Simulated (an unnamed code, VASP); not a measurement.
# Hf2SiH2CS2O2 (1T-SiS2 under Hf2C(OH)2 MXene, AA): VASP beside the unnamed code

Wanted: the spread between two codes on one cell, functional and k mesh. Of the first pair: The structure shown is the start of the unnamed-code relaxation below; VASP solves that cell, so the two are compared at the walk's first step.

Program: the unnamed code. Level of theory: plane waves, with VASP 6.6.1 beside it; PBE with D3(BJ). Results are calculated unless marked as measured.

### 1. Starting point

The cell holds 10 atoms: 2 S, 1 Si, 2 H, 2 O, 2 Hf and 1 C. Its edges and angles: a = 3.295 Å, b = 3.295 Å, c = 53.752 Å, α = 90.0°, β = 90.0°, γ = 120.0°. Vacuum lies along c.

### 2. The unnamed code: relaxation, PBE with D3(BJ)

The unnamed code runs on its default PAW (the set named soft_2) files.

The two programs are compared at the cell with which this relaxation starts, whose forces are those of its first step.

File input.yaml:

```yaml
crystal:
  lattice:
    - [3.2945, 0.0, 0.0]
    - [-1.64725, 2.8531206928, 0.0]
    - [0.0, 0.0, 53.7518011805]
  atoms:
    - { symbol: S, position: [0.6666666667, 0.3333333333, 0.394405388] }
    - { symbol: Si, position: [0.0, 0.0, 0.4110453363] }
    - { symbol: S, position: [0.3333333333, 0.6666666667, 0.4276852846] }
    - { symbol: H, position: [0.3333333333, 0.6666666667, 0.476985958] }
    - { symbol: O, position: [0.3333333333, 0.6666666667, 0.4952179052] }
    - { symbol: Hf, position: [0.6666666667, 0.3333333333, 0.517146875] }
    - { symbol: C, position: [0.0, 0.0, 0.541290285] }
    - { symbol: Hf, position: [0.3333333333, 0.6666666667, 0.565433695] }
    - { symbol: O, position: [0.6666666667, 0.3333333333, 0.5873626648] }
    - { symbol: H, position: [0.6666666667, 0.3333333333, 0.605594612] }
  periodic: [true, true, false]
kpoints:
  mp_grid: { grid: [12, 12, 1] }
hamiltonian:
  xc: pbe
  dispersion: d3bj
scf:
  occupations: { method: fermi_dirac, width: 0.05 }
  convergence: { dr2_threshold: 1.0e-09 }
relax:
  f_tol: 0.004
  max_steps: 90
  cell: {}
output:
  write_potential: true
  write_density: true
  volumetric_format: npy
```

Started as:

```bash
dft run input.yaml --threads 4 --pin off --max-ram 6144MiB --backend cpu --events-out ev --progress --plain --runs-dir out
```

Numbers of over 12 decimals in the logs are rounded to 6 here.

What it wrote:

```text
Warning: relax.cell: scf.convergence.dr2_threshold = 1e-9 eV is looser than the 2.19346630005e-10 eV advised for a relaxation that steers and ends on the stress (1e-10 eV for each atom of the cell: 10, times the square of relax.cell.stress_2d_tol = 0.05 N/m over 21.4 Å (the atoms' height at the walk's start and 5 Å past either face), 2.342e-2 GPa, over a crystal's default 0.05). What an SCF threshold leaves in a stress goes as its square root, and in the free energy as the threshold itself, and one threshold admits the most on a small cell: [figures from the program's tests cut] Set scf.convergence.dr2_threshold to 2.19346630005e-10 eV or tighter. [rest of the remark cut]
Engine: dft, aarch64-unknown-linux-gnu
Pseudopotentials: kind: paw
Pseudopotential: S, paw, valence charge 6, recommended cutoff 420 eV (normal), S.paw
Pseudopotential: Si, paw, valence charge 4, recommended cutoff 420 eV (normal), Si.paw
Pseudopotential: H, paw, valence charge 1, recommended cutoff 420 eV (normal), H.paw
Pseudopotential: O, paw, valence charge 6, recommended cutoff 420 eV (normal), O.paw
Pseudopotential: Hf, paw, valence charge 26, recommended cutoff 420 eV (normal), Hf.paw
Pseudopotential: C, paw, valence charge 4, recommended cutoff 420 eV (normal), C.paw
Functional definition: PBE
  parameter kappa = 0.804
  parameter beta = 0.066725
  exchange = pbe_x(kappa = kappa, mu = beta*pi^2/3)
  correlation = pbe_c(beta = beta)
Crystal: 10 atoms, lattice volume = 505.246 Å³
Basis set: ecut = 420 eV, 10019 PW (Γ), exchange–correlation on 48×48×720 points (8 copies of the dense FFT grid, shifted against one another)
Bands: 53, of which v1, the nominal top of the filled ones, is band 43 counted from 1 (42 counted from 0)
Symmetry: 6 space group operations
Space group: P3m1 (ITA 156), of the structure as read, at distance tolerance 8.0e-5 Å
k-points: 19 of 144 (time reversal used)
Non-local potential: S, projectors of the file, l = 0: 2, l = 1: 2, l = 2: 2
Non-local potential: Si, projectors of the file, l = 0: 2, l = 1: 2, l = 2: 2
Non-local potential: H, projectors of the file, l = 0: 2, l = 1: 1
Non-local potential: O, projectors of the file, l = 0: 2, l = 1: 2, l = 2: 1
Non-local potential: Hf, projectors of the file, l = 0: 3, l = 1: 2, l = 2: 2, l = 3: 3
Non-local potential: C, projectors of the file, l = 0: 2, l = 1: 2, l = 2: 1
PAW form: soft (Blöchl's): semilocal exchange-correlation on the pseudo side does not see the compensation charge
PAW one-centre angular grid: S, 110 points (default); XC on 64 Gauss nodes
PAW one-centre angular grid: Si, 110 points (default); XC on 64 Gauss nodes
PAW one-centre angular grid: H, 110 points (default); XC on 64 Gauss nodes
PAW one-centre angular grid: O, 110 points (default); XC on 64 Gauss nodes
PAW one-centre angular grid: Hf, 590 points (default); XC on 64 Gauss nodes
PAW one-centre angular grid: C, 110 points (default); XC on 64 Gauss nodes
Initial density: superposition of atomic densities (neutral atoms: chi_scale 0, normalization atom), corrected by the library's trained network
Initial wavefunctions: pseudopotential atomic-orbital guess
Functional: x = pbe(κ = 0.804, μ = 0.219515), c = pbe(β = 0.066725)
SCF iter   1: F=—  HF=-35305.870830 eV  |F-HF|=—  |Δ(HF+E_count)|=         —  Δρ=4.05e-3  dr2=5.39e0  ethr=1.77e-3  ⟨swp⟩=15.9  Hψ=7467  notcnv=0  defer=19
preconditioner: auto → LDOS  [insulator: Δε(μ)=0.187 eV  Ē_g=12.916 eV  σ=0.050 eV  W_gap=0.72  n_scr=34 (ndim 8)  ℏωp=13.8 eV  f_vac=0.736  D(μ)=1.16/eV (n_scr^D=10)  ε∞_Penn≈2.1  β→1.0]
SCF iter   2: F=—  HF=-35361.382857 eV  |F-HF|=—  |Δ(HF+E_count)|=    5.55e1  Δρ=1.17e-1  dr2=8.11e3  ethr=1.77e-3  ⟨swp⟩=26.8  Hψ=12766  notcnv=0  defer=81  recentre
SCF iter   3: F=—  HF=-35305.805494 eV  |F-HF|=—  |Δ(HF+E_count)|=    5.56e1  Δρ=3.25e-3  dr2=3.04e0  ethr=1.77e-3  ⟨swp⟩=12.9  Hψ=7059  notcnv=0  defer=82
SCF iter   4: F=—  HF=-35305.744590 eV  |F-HF|=—  |Δ(HF+E_count)|=   6.09e-2  Δρ=2.75e-3  dr2=2.47e0  ethr=1.77e-3  ⟨swp⟩=5.7  Hψ=1870  notcnv=0  defer=58
SCF iter   5: F=—  HF=-35305.687216 eV  |F-HF|=—  |Δ(HF+E_count)|=   5.74e-2  Δρ=2.03e-3  dr2=2.71e-1  ethr=1.77e-3  ⟨swp⟩=5.4  Hψ=1892  notcnv=0  defer=60
SCF iter   6: F=—  HF=-35305.679224 eV  |F-HF|=—  |Δ(HF+E_count)|=   7.99e-3  Δρ=1.70e-3  dr2=6.48e-2  ethr=3.15e-4  ⟨swp⟩=5.0  Hψ=1464  notcnv=0  defer=74
[...]
SCF iter   3: F=—  HF=-35309.139954 eV  |F-HF|=—  |Δ(HF+E_count)|=   2.28e-7  Δρ=3.92e-6  dr2=1.03e-7  ethr=5.44e-10  ⟨swp⟩=2.9  Hψ=2111  notcnv=0
SCF iter   4: F=—  HF=-35309.139954 eV  |F-HF|=—  |Δ(HF+E_count)|=   1.99e-8  Δρ=1.07e-6  dr2=9.42e-9  ethr=1.20e-10  ⟨swp⟩=3.1  Hψ=2338  notcnv=0
SCF iter   5: F=-35309.139954 eV  HF=-35309.139954 eV  |F-HF|=8.00e-10  |Δ(HF+E_count)|=   8.99e-9  Δρ=3.02e-7  dr2=8.26e-10  ethr=1.16e-12  ⟨swp⟩=19.9  Hψ=11824  notcnv=0
SCF 8 converged in 5 iterations: F = -35309.139954 eV  dr2 = 8.26e-10
relax step   8: F+E_penalty+E_count = -35309.13995399 eV  Δ(F+E_penalty+E_count) = +2.098e-3 eV  max|allowed force component| = 2.414e-3 eV/Å  Δτ_max = 0.0000 Å  P = -0.036 N/m  Ω = 500.889 Å³  fix = [c, alpha, beta]  reactions: c -0.000 N/m  stress off target by 3.59e-2 N/m on what of the cell is left free  SCF on the basis re-selected at this cell (its energy is not comparable with the rows above)  (5 SCF iters)
basis re-selected at this cell: Δ(F+E_penalty+E_count) = +2.098e-3 eV, ΔP = -0.047 N/m vs the last step (what re-selecting the basis moved, of the pressure what is left beyond the Pulay correction that the steps carried, after the strain that the cell walked since its last selection, with what the two solves' SCF thresholds leave and, on support functions, any second-order correction that the steps lacked; it is no m [...]
WARN: The output density's exchange-correlation potential varies sharply where the density is thin. Do not read a vacuum level from v_tot or v_xc, or from such a field of the output density. On a cell that repeats whose density bears no net charge and no dipole along the vacuum's axis use v_es (v_loc + v_h of the components); under efield.dipole_correction with no amplitude use v_es + v_field, which holds any externa [...]
SCF converged after 5 iterations
Free energy (F): -35309.139954 eV
Harris-Foulkes:  -35309.139954 eV  (|F-HF|=8.00e-10)
Internal energy: -35309.121501 eV  (E = F + TS)
E sigma→0 (E₀):  -35309.130728 eV
Entropy (-TS):   -0.018453 eV (-1.845 meV/atom)
Fermi energy:    -3.485129 eV
--- Per-component energies (eV) ---
  E_band       = -1623.085626
  E_kinetic    = 1576.706952
  E_local      = -732013.818388  (includes V_loc(G=0)·N_el)
  E_nonlocal   = -2280.394309
  E_hartree    = 364684.330633
  E_xc         = -1066.195244
  E_vxc        = -1029.646273  (∫ρ·V_xc dr)
  E_paw        = -15984.889011  (= ΣΔE_a)
  E_vpaw       = 2755.410440  (= ΣTr[D̂ρ^β])
  E_aug_tail   = 0.002604  (compensation charges beyond the density's cutoff)
  E_ewald      = 349777.213546
  E_disp       = -2.078285  (pairwise vdW)
  E_smearing   = -0.018453  (= −TS)
  E_closure    = 0.000000  (closes the sum)
  Σ components = -35309.139954   (vs F -35309.139954, Δ=0.00e0)
--- Forces (eV/Å), atoms counted from 1 ---
  atom   1  S      0.00000000    -0.00000000     0.00129375
  atom   2  Si     0.00000000    -0.00000000    -0.00143936
  atom   3  S     -0.00000000     0.00000000    -0.00001782
  atom   4  H     -0.00000000     0.00000000    -0.00241376
  atom   5  O     -0.00000000     0.00000000     0.00182819
  atom   6  Hf     0.00000000    -0.00000000    -0.00000420
  atom   7  C      0.00000000    -0.00000000    -0.00099086
  atom   8  Hf    -0.00000000     0.00000000     0.00094378
  atom   9  O      0.00000000    -0.00000000     0.00190858
  atom  10  H      0.00000000    -0.00000000    -0.00111016
  max |Σ_I F_I| component: 1.86e-6 eV/Å
--- 2D stress c σ (N/m, compression-positive) ---
       -0.035892      -0.000000      -0.000000
        0.000000      -0.035892      -0.000000
       -0.000000      -0.000000      -0.000000
  P = ½ c Tr σ = -0.0359 N/m
--- Band table (eV; the first three rows and the last of 19) ---
  k-point 0: bands = [... 39 lower, -5.8606, -5.7563, -5.7563, -3.7145, -3.0929, -3.0929, -3.0004, -1.8366, ... 6 higher]
  k-point 1: bands = [... 39 lower, -6.3674, -5.9960, -5.4648, -3.6020, -3.4073, -2.9112, -2.8484, -1.5410, ... 6 higher]
  k-point 2: bands = [... 39 lower, -6.5900, -6.5461, -5.4279, -4.0381, -3.3000, -2.4672, -2.4160, -1.6906, ... 6 higher]
  k-point 18: bands = [... 39 lower, -7.1374, -6.8472, -6.4851, -2.4987, -2.3384, -2.2208, -2.0496, -0.2443, ... 6 higher]
  the weakly bound empty levels are not read free of the cell's end (no_gap_told)
--- Relaxed structure (7 steps of the walk, 7 accepted, 1 SCFs on fresh bases) ---
  F+E_penalty+E_count = -35309.13995399 eV   max|allowed force component| = 2.414e-3 eV/Å   (the final SCF, on the basis selected at the relaxed cell)
  cell:  # Å, volume = 500.8886 Å³
    - [3.280264, 0, 0]
    - [-1.640132, 2.840792, 0]
    - [0, 0, 53.7518011805]
  atoms:
    - { symbol: S, position: [0.666667, 0.333333, 0.387695] }
    - { symbol: Si, position: [2.0137082618939356e-18, 0, 0.411792] }
    - { symbol: S, position: [0.333333, 0.666667, 0.436675] }
    - { symbol: H, position: [0.333333, 0.666667, 0.475540] }
    - { symbol: O, position: [0.333333, 0.666667, 0.494091] }
    - { symbol: Hf, position: [0.666667, 0.333333, 0.517864] }
    - { symbol: C, position: [-1.5720940011789239e-18, 0, 0.540707] }
    - { symbol: Hf, position: [0.333333, 0.666667, 0.563267] }
    - { symbol: O, position: [0.666667, 0.333333, 0.588195] }
    - { symbol: H, position: [0.666667, 0.333333, 0.606341] }
```

Elapsed: 2.2 min, on 4 threads of Arm Neoverse V2, shared host; peak memory 1.2 GiB.

(Part 1 of 2 ends here.)

[Lines on the potential files, build, host, timing and source positions are cut from VASP's logs without a mark.]

[Logs are printed without paths, hosts, clocks, repeated set-up lines and the standing remarks that a program may print on its own settings, such as how far it seeks lower states.]

[Hosts, paths, dates, database ids (printed as entryN), source tags and the programs' standing remarks are cut or masked in the printed files.]

[VASP runs that did not converge can be left out without a line of their own.]
